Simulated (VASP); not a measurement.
Calculation: LDA (Ceperley-Alder, Perdew-Zunger), VASP's LDA PAW potentials (set 64) (plane waves; VASP).

The input files of a VASP run:

**KPOINTS**
```
k-points along high-symmetry lines
15
Line-mode
Reciprocal
  0.000000   0.000000   0.000000 ! GAMMA
  0.000000   0.500000   0.000000 ! X

  0.000000   0.500000   0.000000 ! X
  0.500000   0.500000   0.000000 ! M

  0.500000   0.500000   0.000000 ! M
  0.000000   0.000000   0.000000 ! GAMMA

  0.000000   0.000000   0.000000 ! GAMMA
  0.500000   0.500000   0.500000 ! R

  0.500000   0.500000   0.500000 ! R
  0.000000   0.500000   0.000000 ! X

  0.500000   0.500000   0.500000 ! R
  0.500000   0.500000   0.000000 ! M
```

### INCAR
```
SYSTEM = CoAl
PREC = Accurate; ENCUT = 400; LREAL = .FALSE.
LASPH = .TRUE.; ICHARG = 11
EDIFF = 1E-7; NELM = 100; ALGO = Normal
LMAXMIX = 4
ISMEAR = 0; SIGMA = 0.05
LWAVE = .FALSE.; LCHARG = .FALSE.; LORBIT = 11
```

POSCAR:
```
CoAl
1
    2.7937808356     0.0000000000     0.0000000000
    0.0000000000     2.7937808356     0.0000000000
    0.0000000000     0.0000000000     2.7937808356
Al Co
1 1
Direct
  0.5000000000   0.5000000000   0.5000000000
  0.0000000000   0.0000000000   0.0000000000
```

POTCAR, in this order: Al Co (LDA.64 set). Program: vasp_std. Read from the step before: CHGCAR.

What VASP printed:

### OSZICAR
```
       N       E                     dE             d eps       ncg     rms          rms(c)
DAV:   1     0.307333870544E+02    0.30733E+02   -0.46387E+03  1848   0.106E+03
DAV:   2    -0.117069788041E+02   -0.42440E+02   -0.39643E+02  1828   0.178E+02
DAV:   3    -0.126191222324E+02   -0.91214E+00   -0.90267E+00  2284   0.343E+01
DAV:   4    -0.126327692708E+02   -0.13647E-01   -0.13644E-01  2308   0.355E+00
DAV:   5    -0.126331444919E+02   -0.37522E-03   -0.37515E-03  2090   0.521E-01
DAV:   6    -0.126331658843E+02   -0.21392E-04   -0.21394E-04  2532   0.101E-01
DAV:   7    -0.126331661684E+02   -0.28407E-06   -0.28329E-06  2042   0.102E-02
DAV:   8    -0.126331661788E+02   -0.10451E-07   -0.10784E-07  1698   0.156E-03
   1 F= -.12633166E+02 E0= -.12632673E+02  d E =-.985634E-03
```

### OUTCAR
```
 val. band max:       11.1884969023   @ k =   0.2857   0.5000   0.0000

 cond. band min:      11.2251350507   @ k =   0.2500   0.5000   0.0000



 k-point     1 :       0.0000    0.0000    0.0000
  band No.  band energies     occupation
      1      -0.2976      2.00000
      2       7.8509      2.00000
      3       7.8509      2.00000
      4      10.2366      2.00000
      5      10.2366      2.00000
      6      10.2366      2.00000
      7      17.3691      0.00000
      8      17.3691      0.00000
      9      17.3691      0.00000
     10      20.1911      0.00000

 k-point     2 :       0.0000    0.0357    0.0000
  band No.  band energies     occupation
      1      -0.2724      2.00000
      2       7.8498      2.00000
      3       7.8581      2.00000
      4      10.2219      2.00000
      5      10.2219      2.00000
      6      10.2382      2.00000
      7      17.0798      0.00000
      8      17.4047      0.00000
      9      17.4047      0.00000
     10      20.1865      0.00000

 k-point     3 :       0.0000    0.0714    0.0000
  band No.  band energies     occupation
      1      -0.1968      2.00000
      2       7.8450      2.00000
      3       7.8796      2.00000
      4      10.1793      2.00000
      5      10.1793      2.00000
      6      10.2427      2.00000
      7      16.4235      0.00000
      8      17.5102      0.00000
      9      17.5102      0.00000
     10      20.1714      0.00000

 k-point     4 :       0.0000    0.1071    0.0000
  band No.  band energies     occupation
      1      -0.0711      2.00000
      2       7.8317      2.00000
      3       7.9146      2.00000
      4      10.1127      2.00000
      5      10.1127      2.00000
      6      10.2501      2.00000
      7      15.6438      0.00000
      8      17.6824      0.00000
      9      17.6824      0.00000
     10      20.1474      0.00000

 k-point     5 :       0.0000    0.1429    0.0000
  band No.  band energies     occupation
...
```

The density is held fixed in this step, so its total energy and stress have no physical meaning.

The compound is CoAl in the CsCl type structure. It is a metal: the band edges printed above are only the highest filled and lowest empty levels at the sampled k-points, and the small space between them is no band gap. It was relaxed first, which changed the volume by -7 %. The run is not spin-polarised, so no magnetic state was tried.
